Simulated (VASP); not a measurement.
# TiBr2 (R-3m) in VASP: single point with r2SCAN+U

Aim: the single point of TiBr2 with r2SCAN+U.

Program: VASP 6.6.1. These are calculated values, not measurements. Logs are shortened: lines on timing, memory, paths and dates and some standing lists are left out, and cuts for length are marked.

## Step 1: The cell of the first run

Symmetry: R-3m, No. 166, trigonal system. The conventional cell has a = 4.143 Å, b = 4.143 Å, c = 18.790 Å, α = 90.00°, β = 90.00°, γ = 120.00°. Within 3.7 Å of Ti (site symmetry -3m) lie 6 Br at 2.84 Å. Br (site symmetry 3m) has 3 Ti at 2.84 Å within 3.7 Å.

## Step 2: Single point, r2SCAN+U, collinear spin

The input, POSCAR:

```
TiBr2
1.0
    2.0716729200      1.1960809200      6.2634474900
   -2.0716729200      1.1960809200      6.2634474900
    0.0000000000     -2.3921618400      6.2634474900
Ti Br
1 2
Direct
    0.0000000000      0.0000000000      0.0000000000
    0.2520000000      0.2520000000      0.2520000000
    0.7480000000      0.7480000000      0.7480000000
```

The input, INCAR.step1:

```
SYSTEM = TiBr2
  PREC = Accurate
  ENCUT = 520
  ISMEAR = 0
  SIGMA = 0.05
  LREAL = .FALSE.
  LASPH = .TRUE.
  NELM = 150
  ISPIN = 2
  MAGMOM = 2 0 0
  LMAXMIX = 4
  LDAU = .TRUE.
  LDAUTYPE = 2
  LDAUL = 2 -1
  LDAUU = 2 0
  LDAUJ = 0 0
  NBANDS = 24
  GGA = PE
  ALGO = Normal
  EDIFF = 1E-4
  LWAVE = .TRUE.
  LCHARG = .FALSE.
```

The input, INCAR.step2:

```
SYSTEM = TiBr2
  PREC = Accurate
  ENCUT = 520
  EDIFF = 1E-6
  ISMEAR = 0
  SIGMA = 0.05
  LREAL = .FALSE.
  LASPH = .TRUE.
  NELM = 150
  ALGO = Normal
  ISIF = 2
  LWAVE = .FALSE.
  LCHARG = .FALSE.
  ISPIN = 2
  MAGMOM = 2 0 0
  LORBIT = 11
  LMAXMIX = 4
  LDAU = .TRUE.
  LDAUTYPE = 2
  LDAUL = 2 -1
  LDAUU = 2 0
  LDAUJ = 0 0
  LDAUPRINT = 1
  METAGGA = R2SCAN
  LMIXTAU = .TRUE.
  NBANDS = 24
  ISTART = 1
```

The input, KPOINTS:

```
Automatic mesh
0
G
  5 5 5
  0 0 0
```

Potentials or basis: VASP PAW PBE potentials, release 64 (Ti_sv, Br).

Command:

```sh
$ cat potpaw_PBE.64/Ti_sv/POTCAR potpaw_PBE.64/Br/POTCAR > POTCAR
$ cp INCAR.step1 INCAR
$ mpirun -np 1 vasp_std > vasp.out
$ cp INCAR.step2 INCAR
$ mpirun -np 1 vasp_std > vasp.out
```

OUTCAR:

```text
SYSTEM = TiBr2
   PREC = Accurate
   ENCUT = 520
   EDIFF = 1E-6
   ISMEAR = 0
   LREAL = .FALSE.
   LASPH = .TRUE.
   NELM = 150
   ISIF = 2
   ISPIN = 2
   LORBIT = 11
   METAGGA = R2SCAN
   ISTART = 1

 ion  position               nearest neighbor table
   1  0.000  0.000  0.000-   3 2.84   3 2.84   2 2.84   2 2.84   3 2.84   2 2.84
   2  0.252  0.252  0.252-   1 2.84   1 2.84   1 2.84
   3  0.748  0.748  0.748-   1 2.84   1 2.84   1 2.84

  LATTYP: Found a trigonal (rhomboedric) cell.
 ALAT       =     6.7047157072
 COS(alpha) =     0.8090535275

  Lattice vectors:

 A1 = (   2.0716729200,   1.1960809200,   6.2634474900)
 A2 = (  -2.0716729200,   1.1960809200,   6.2634474900)
 A3 = (   0.0000000000,  -2.3921618400,   6.2634474900)

Analysis of symmetry for initial positions (statically):
=====================================================================
 Subroutine PRICEL returns:
 Original cell was already a primitive cell.

 Routine SETGRP: Setting up the symmetry group for a
 trigonal (rhombohedral) supercell.

 Subroutine GETGRP returns: Found 12 space group operations
 (whereof 12 operations were pure point group operations)
 out of a pool of 12 trial point group operations.

The static configuration has the point symmetry D_3d.

Analysis of symmetry for dynamics (positions and initial velocities):
=====================================================================
 Subroutine PRICEL returns:
 Original cell was already a primitive cell.

 Routine SETGRP: Setting up the symmetry group for a
 trigonal (rhombohedral) supercell.

 Subroutine GETGRP returns: Found 12 space group operations
 (whereof 12 operations were pure point group operations)
 out of a pool of 12 trial point group operations.

The dynamic configuration has the point symmetry D_3d.

Analysis of structural, dynamic, and magnetic symmetry:
=====================================================================
 Subroutine PRICEL returns:
 Original cell was already a primitive cell.

 Routine SETGRP: Setting up the symmetry group for a
 trigonal (rhombohedral) supercell.

 Subroutine GETGRP returns: Found 12 space group operations
 (whereof 12 operations were pure point group operations)
 out of a pool of 12 trial point group operations.

The overall configuration has the point symmetry D_3d.

 Subroutine INISYM returns: Found 12 space group operations
 (whereof 12 operations are pure point group operations),
 and found     1 'primitive' translations

----------------------------------------------------------------------------------------

                                     Primitive cell

  volume of cell :      93.1207

  direct lattice vectors                    reciprocal lattice vectors
     2.071672920  1.196080920  6.263447490     0.241350840  0.139343972  0.053218828
    -2.071672920  1.196080920  6.263447490    -0.241350840  0.139343972  0.053218828
     0.000000000 -2.392161840  6.263447490     0.000000000 -0.278687945  0.053218828

  length of vectors
     6.704715707  6.704715707  6.704715708     0.283723835  0.283723835  0.283723834

  position of ions in fractional coordinates (direct lattice)
     0.000000000  0.000000000  0.000000000
     0.252000000  0.252000000  0.252000000
     0.748000000  0.748000000  0.748000000

  ion indices of the primitive-cell ions
   primitive index   ion index
                 1           1
                 2           2
                 3           3

----------------------------------------------------------------------------------------

 KPOINTS: Automatic mesh

Automatic generation of k-mesh.
 Grid dimensions read from file:
 generate k-points for:    5    5    5

 Generating k-lattice:

  Cartesian coordinates                     Fractional coordinates (reciprocal lattice)
     0.048270168  0.027868794  0.010643766     0.200000000  0.000000000 -0.000000000
    -0.048270168  0.027868794  0.010643766     0.000000000  0.200000000 -0.000000000
     0.000000000 -0.055737589  0.010643766    -0.000000000 -0.000000000  0.200000000

[... 34 lines left out ...]
   total plane-waves  NPLWV = 125000
   dimension x,y,z NGX =    50 NGY =   50 NGZ =   50
   dimension x,y,z NGXF=   100 NGYF=  100 NGZF=  100
   ions per type =               1   2
   NGX,Y,Z   is equivalent  to a cutoff of  12.40, 12.40, 12.40 a.u.
   NGXF,Y,Z  is equivalent  to a cutoff of  24.80, 24.80, 24.80 a.u.
 SYSTEM =  TiBr2
   PREC   = accura    normal or accurate (medium, high low for compatibility)
   ISTART =      1    job   : 0-new  1-cont  2-samecut
   ICHARG =      0    charge: 1-file 2-atom 10-const
   ISPIN  =      2    spin polarized calculation?
   LNONCOLLINEAR =      F non collinear calculations
   LSORBIT =      F    spin-orbit coupling
   LASPH  =      T    aspherical Exc in radial PAW
   ENCUT  =  520.0 eV  38.22 Ry    6.18 a.u.  12.47 12.47 12.47*2*pi/ulx,y,z
   NELM   =    150;   NELMIN=  2; NELMDL=  0     # of ELM steps
   EDIFF  = 0.1E-05   stopping-criterion for ELM
   LREAL  =      F    real-space projection
   EDIFFG = 0.1E-04   stopping-criterion for IOM
   NSW    =      0    number of steps for IOM
   IBRION =     -1    ionic relax: 0-MD 1-quasi-New 2-CG
   NFREE  =      0    steps in history (QN), initial steepest desc. (CG)
   ISIF   =      2    stress and relaxation
   ISYM   =      2    0-nonsym 1-usesym 2-fastsym
   POTIM  = 0.5000    time-step for ionic-motion
   TEBEG  =    0.0;   TEEND  =   0.0 temperature during run
   PSTRESS=    0.0 pullay stress
   NELECT =      26.0000    total number of electrons
   NUPDOWN=      -1.0000    fix difference up-down
   EMIN   =  10.00;   EMAX   =-10.00  energy-range for DOS
   EFERMI =   0.00;   METHOD = LEGACY
   ISMEAR =     0;   SIGMA  =   0.05  broadening in eV -4-tet -1-fermi 0-gaus
   EFERMI_NEDOS =   21; number of points for ismear=-14 and -15
   IALGO  =     38    algorithm
   IMIX   =      4    mixing-type and parameters
     AMIX     =   0.40;   BMIX     =  1.00
     AMIX_MAG =   1.60;   BMIX_MAG =  1.00
  volume/ion in A,a.u.               =      31.04       209.47
  Fermi-wavevector in a.u.,A,eV,Ry     =   1.070000  2.022007 15.577312  1.144900
  Thomas-Fermi vector in A             =   2.205697
   LORBIT       =     11    0 simple, 1 ext, 2 COOP (PROOUT), +10 PAW based schemes
 LDA+U is selected, type is set to LDAUTYPE =  2
   angular momentum for each species LDAUL =     2   -1
   U (eV)           for each species LDAUU =   2.0  0.0
   J (eV)           for each species LDAUJ =   0.0  0.0
   METAGGA = R2SCAN    functional components
   LHFCALC =     F    Hartree Fock is set to
   AEXX    =    0.0000 exact exchange contribution
   IVDW    =     0    specifies the selected vdW correction
   LEPSILON=     F    determine dielectric tensor
   LRPA    =     F    only Hartree local field effects (RPA)
 spin polarized calculation
 Gauss-broadening in eV      SIGMA  =   0.05
  energy-cutoff  :      520.00
  volume of cell :       93.12
 maximum number of plane-waves:      2555
 NGX is ok and might be reduce to    50
   NGX = 25   NGY = 25   NGZ = 25

atom =   1  type =  1  l = 2

 onsite density matrix

spin component  1

  0.4010 -0.0000 -0.0000 -0.3858  0.0000
 -0.0000  0.5031 -0.0000  0.0000 -0.3858
 -0.0000 -0.0000  0.0142  0.0000  0.0000
 -0.3858  0.0000  0.0000  0.5031  0.0000
  0.0000 -0.3858  0.0000  0.0000  0.4010

spin component  2

  0.0243  0.0000  0.0000  0.0212  0.0000
  0.0000  0.0321  0.0000  0.0000  0.0212
  0.0000  0.0000  0.0082  0.0000  0.0000
  0.0212  0.0000  0.0000  0.0321 -0.0000
  0.0000  0.0212  0.0000 -0.0000  0.0243

 occupancies and eigenvectors

  o =  0.0066  v =  0.0000  0.0000  0.0000  0.0000  0.0000 -0.7688  0.0000  0.0000  0.6395  0.0000      0.0000  0.0000  0.0000  0.0000  0.0000  0.0000  0.0000  0.0000  0.0000  0.0000
  o =  0.0066  v =  0.0000  0.0000  0.0000  0.0000  0.0000  0.0000  0.6395  0.0000  0.0000 -0.7688      0.0000  0.0000  0.0000  0.0000  0.0000  0.0000  0.0000  0.0000  0.0000  0.0000
  o =  0.0082  v =  0.0000  0.0000  0.0000  0.0000  0.0000  0.0000 -0.0000  1.0000  0.0000  0.0000      0.0000  0.0000  0.0000  0.0000  0.0000  0.0000  0.0000  0.0000  0.0000  0.0000
  o =  0.0142  v = -0.0000 -0.0000  1.0000 -0.0000 -0.0000  0.0000  0.0000  0.0000  0.0000  0.0000      0.0000  0.0000  0.0000  0.0000  0.0000  0.0000  0.0000  0.0000  0.0000  0.0000
  o =  0.0497  v =  0.0000  0.0000  0.0000  0.0000  0.0000 -0.6395  0.0000 -0.0000 -0.7688 -0.0000      0.0000  0.0000  0.0000  0.0000  0.0000  0.0000  0.0000  0.0000  0.0000  0.0000
  o =  0.0497  v =  0.0000  0.0000  0.0000  0.0000  0.0000  0.0000  0.7688  0.0000  0.0000  0.6395      0.0000  0.0000  0.0000  0.0000  0.0000  0.0000  0.0000  0.0000  0.0000  0.0000
  o =  0.0629  v =  0.7521  0.0000  0.0000  0.6591  0.0000  0.0000  0.0000  0.0000  0.0000  0.0000      0.0000  0.0000  0.0000  0.0000  0.0000  0.0000  0.0000  0.0000  0.0000  0.0000
  o =  0.0629  v =  0.0000 -0.6591 -0.0000  0.0000 -0.7521  0.0000  0.0000  0.0000  0.0000  0.0000      0.0000  0.0000  0.0000  0.0000  0.0000  0.0000  0.0000  0.0000  0.0000  0.0000
  o =  0.8413  v = -0.6591  0.0000 -0.0000  0.7521 -0.0000  0.0000  0.0000  0.0000  0.0000  0.0000      0.0000  0.0000  0.0000  0.0000  0.0000  0.0000  0.0000  0.0000  0.0000  0.0000
  o =  0.8413  v =  0.0000  0.7521 -0.0000 -0.0000 -0.6591  0.0000  0.0000  0.0000  0.0000  0.0000      0.0000  0.0000  0.0000  0.0000  0.0000  0.0000  0.0000  0.0000  0.0000  0.0000

 number of electron      26.0000001 magnetization       2.0000001

 Free energy of the ion-electron system (eV)
  ---------------------------------------------------
  ext. energy  EPLUGINS =         0.00000000
  ---------------------------------------------------
  free energy    TOTEN  =       -42.78683481 eV

  energy without entropy =      -42.78683481  energy(sigma->0) =      -42.78683481

 E-fermi :   2.0934     XC(G=0):  -8.6230

 val. band max:        1.8788962849   @ k =  -0.4000   0.4000   0.0000
 cond. band min:       4.0662882621   @ k =   0.4000   0.4000   0.4000
 fundamental gap:      2.1873919772
 Fermi energy:         2.0933529091

 spin component 1

 k-point     1 :       0.0000    0.0000    0.0000
  band No.  band energies     occupation
      1     -57.3714      1.00000
      2     -32.7616      1.00000
      3     -32.6710      1.00000
      4     -32.6710      1.00000
      5     -14.0633      1.00000
      6     -13.5330      1.00000
[... 502 lines left out ...]
     23      10.5204      0.00000
     24      11.0640      0.00000
 Fermi energy:         2.0933529091

 spin component 2

 k-point     1 :       0.0000    0.0000    0.0000
  band No.  band energies     occupation
      1     -55.4759      1.00000
      2     -31.0473      1.00000
      3     -30.5642      1.00000
      4     -30.5642      1.00000
      5     -14.0636      1.00000
      6     -13.5453      1.00000
[... 502 lines left out ...]
     23      11.0388      0.00000
     24      11.3648      0.00000

------------------------ aborting loop because EDIFF is reached ----------------------------------------

  FORCE on cell =-STRESS in cart. coord.  units (eV):
  Direction    XX          YY          ZZ          XY          YZ          ZX
  --------------------------------------------------------------------------------------
  -------------------------------------------------------------------------------------
  Total       -2.1583584     -2.1583584     -1.3870223     -0.0000000      0.0000000      0.0000000
  in kB      -37.1353657    -37.1353659    -23.8642381     -0.0000000      0.0000000      0.0000000
  external PRESSURE =     -32.7116566 kB  Pullay stress =       0.0000000 kB

 VOLUME and BASIS-vectors are now :
 -----------------------------------------------------------------------------
  energy-cutoff  :      520.00
  volume of cell :       93.12
      direct lattice vectors                 reciprocal lattice vectors
     2.071672920  1.196080920  6.263447490     0.241350840  0.139343972  0.053218828
    -2.071672920  1.196080920  6.263447490    -0.241350840  0.139343972  0.053218828
     0.000000000 -2.392161840  6.263447490     0.000000000 -0.278687945  0.053218828

 POSITION                                       TOTAL-FORCE (eV/Angst)
 -----------------------------------------------------------------------------------
      0.00000      0.00000      0.00000        -0.000000      0.000000      0.000000
      0.00000      0.00000      4.73517         0.000000      0.000000      0.546110
      0.00000      0.00000     14.05518         0.000000     -0.000000     -0.546110
 -----------------------------------------------------------------------------------
    total drift:                               -0.000000     -0.000000     -0.000000

  FREE ENERGIE OF THE ION-ELECTRON SYSTEM (eV)
  ---------------------------------------------------
  free  energy   TOTEN  =       -42.7868348078 eV

  energy  without entropy=      -42.7868348078  energy(sigma->0) =      -42.78683481

 total charge

# of ion       s       p       d       tot
------------------------------------------
    1        2.087   6.016   1.929  10.032
    2        1.601   3.303   0.012   4.915
    3        1.601   3.303   0.012   4.915
--------------------------------------------------
tot          5.289  12.621   1.953  19.862

 magnetization (x)

# of ion       s       p       d       tot
------------------------------------------
    1        0.019   0.009   1.692   1.720
    2        0.001  -0.018   0.004  -0.012
    3        0.001  -0.018   0.004  -0.012
--------------------------------------------------
tot          0.020  -0.026   1.701   1.696
```

It took 18 min on 1 thread of Intel Xeon 8259CL, shared host; peak memory 0.53 GiB.

Results:

| Item | Value |
| --- | --- |
| Free energy | -42.7868 eV |
| Pressure | -3.3 GPa |
| Largest force | 0.546 eV/Å |
| Band gap on the k mesh | 2.19 eV (least direct gap 2.36 eV) |
| Net moment | 2.00 μB per cell |
| Site moments | Ti +1.72; Br -0.01 μB |
| Valence electrons inside the program's atomic spheres | Ti 10.03; Br 4.92 |

Forces on the atoms (eV/Å):
```
Ti   0.000  0.000  0.000
Br   0.000  0.000  0.546
Br   0.000  0.000 -0.546
```

Eigenvalues of the final occupation matrices:
| site | spin | trace | eigenvalues |
| --- | --- | --- | --- |
| site 1 d | 1 | 1.82 | 0.01 0.06 0.06 0.84 0.84 |
| site 1 d | 2 | 0.12 | 0.01 0.01 0.01 0.05 0.05 |

Caveat: the cell stands under tension; the PAW data sets were made with another functional, which shifts forces and pressure a little; an odd mesh through Γ misses points on the zone boundary, where band edges can lie.
